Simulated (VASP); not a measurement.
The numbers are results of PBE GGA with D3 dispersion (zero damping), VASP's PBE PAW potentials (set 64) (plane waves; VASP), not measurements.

VASP ran on this input.

**POSCAR**
```
CrO2
1
    4.4297440475     0.0000000000     0.0000000000
    0.0000000000     4.4297440475     0.0000000000
    0.0000000000     0.0000000000     2.9158289641
Cr O
2 4
Direct
  1.0000000000   0.0000000000   0.0000000000
  0.5000000000   0.5000000000   0.5000000000
  0.3032932125   0.3032932125   0.0000000000
  0.8032932125   0.1967067875   0.5000000000
  0.1967067875   0.8032932125   0.5000000000
  0.6967067875   0.6967067875   0.0000000000
```

File KPOINTS:
```
k-points along high-symmetry lines
10
Line-mode
Reciprocal
  0.000000   0.000000   0.000000 ! GAMMA
  0.000000   0.500000   0.000000 ! X

  0.000000   0.500000   0.000000 ! X
  0.500000   0.500000   0.000000 ! M

  0.500000   0.500000   0.000000 ! M
  0.000000   0.000000   0.000000 ! GAMMA

  0.000000   0.000000   0.000000 ! GAMMA
  0.000000   0.000000   0.500000 ! Z

  0.000000   0.000000   0.500000 ! Z
  0.000000   0.500000   0.500000 ! R

  0.000000   0.500000   0.500000 ! R
  0.500000   0.500000   0.500000 ! A

  0.500000   0.500000   0.500000 ! A
  0.000000   0.000000   0.500000 ! Z

  0.000000   0.500000   0.000000 ! X
  0.000000   0.500000   0.500000 ! R

  0.500000   0.500000   0.000000 ! M
  0.500000   0.500000   0.500000 ! A
```

**INCAR**
```
SYSTEM=CrO2
PREC=Accurate; ENCUT=520; LREAL=.FALSE.
LASPH=.TRUE.; ICHARG=11
EDIFF=1E-7; NELM=100; ALGO=Normal
LMAXMIX=4
ISMEAR=0; SIGMA=0.05
GGA=PE; IVDW=11
MAGMOM=2*2.1 4*-0.1
ISPIN=2
LWAVE=.FALSE.; LCHARG=.FALSE.; LORBIT=11
```

POTCAR, in this order: Cr_pv O (PBE.64 set). Program: vasp_std. Read from the step before: CHGCAR.

What VASP printed:

**OSZICAR**
```
       N       E                     dE             d eps       ncg     rms          rms(c)
DAV:   1     0.542254963950E+03    0.54225E+03   -0.27664E+04 10808   0.182E+03
DAV:   2     0.424490699324E+00   -0.54183E+03   -0.51263E+03 11868   0.513E+02
DAV:   3    -0.487276996383E+02   -0.49152E+02   -0.46390E+02 14074   0.150E+02
DAV:   4    -0.501122164471E+02   -0.13845E+01   -0.13569E+01 12628   0.251E+01
DAV:   5    -0.501694203619E+02   -0.57204E-01   -0.57179E-01 16028   0.407E+00
DAV:   6    -0.501702799103E+02   -0.85955E-03   -0.85951E-03 12952   0.435E-01
DAV:   7    -0.501703098304E+02   -0.29920E-04   -0.29920E-04 16140   0.569E-02
DAV:   8    -0.501703102362E+02   -0.40580E-06   -0.40591E-06 11918   0.620E-03
DAV:   9    -0.501703102478E+02   -0.11602E-07   -0.12261E-07  8542   0.999E-04
   1 F= -.51170472E+02 E0= -.51169253E+02  d E =-.243658E-02  mag=     4.0001
```

OUTCAR:
```



 magnetization (x)

# of ion       s       p       d       tot
------------------------------------------
    1        0.026   0.028   2.066   2.120
    2        0.026   0.028   2.066   2.120
    3       -0.003  -0.082   0.000  -0.086
    4       -0.003  -0.082   0.000  -0.086
    5       -0.003  -0.082   0.000  -0.086
    6       -0.003  -0.082   0.000  -0.086
--------------------------------------------------
tot          0.039  -0.273   4.132   3.898
```
(Selected blocks of OUTCAR.)

File OUTCAR:
```
 val. band max:        5.5601168528   @ k =   0.5000   0.5000   0.3889

 cond. band min:       5.5790941785   @ k =   0.1111   0.1111   0.5000



 spin component 1

 k-point     1 :       0.0000    0.0000    0.0000
  band No.  band energies     occupation
      1     -39.2981      1.00000
      2     -39.2981      1.00000
      3     -39.1703      1.00000
      4     -39.1703      1.00000
      5     -39.0933      1.00000
      6     -39.0795      1.00000
      7     -14.1336      1.00000
      8     -12.4381      1.00000
      9     -11.9820      1.00000
     10     -11.9820      1.00000
     11      -1.9737      1.00000
     12      -1.3138      1.00000
     13      -0.7936      1.00000
     14       0.3092      1.00000
     15       0.3092      1.00000
     16       1.7818      1.00000
     17       1.7818      1.00000
     18       2.2118      1.00000
     19       3.9664      1.00000
     20       4.0282      1.00000
     21       4.3124      1.00000
     22       4.4231      1.00000
     23       4.4231      1.00000
     24       4.4855      1.00000
     25       4.4855      1.00000
     26       4.5093      1.00000
     27       5.0627      1.00000
     28       6.7310      0.00000
     29       6.8178      0.00000
     30       9.4330      0.00000

 k-point     2 :       0.0000    0.0556    0.0000
  band No.  band energies     occupation
      1     -39.2980      1.00000
      2     -39.2980      1.00000
      3     -39.1705      1.00000
      4     -39.1705      1.00000
      5     -39.0932      1.00000
      6     -39.0796      1.00000
      7     -14.1216      1.00000
      8     -12.4449      1.00000
      9     -11.9919      1.00000
     10     -11.9839      1.00000
     11      -1.9493      1.00000
     12      -1.3020      1.00000
     13      -0.7724      1.00000
     14       0.3109      1.00000
     15       0.3127      1.00000
     16       1.7489      1.00000
     17       1.7691      1.00000
...
```

The density is held fixed in this step, so its total energy and stress have no physical meaning.

The compound is CrO2 in the rutile structure. It was relaxed first. The run is ferromagnetic and metallic: the "val. band max" and "cond. band min" lines give only the sampled levels nearest the Fermi level on either side, and their small spacing is not a band gap.
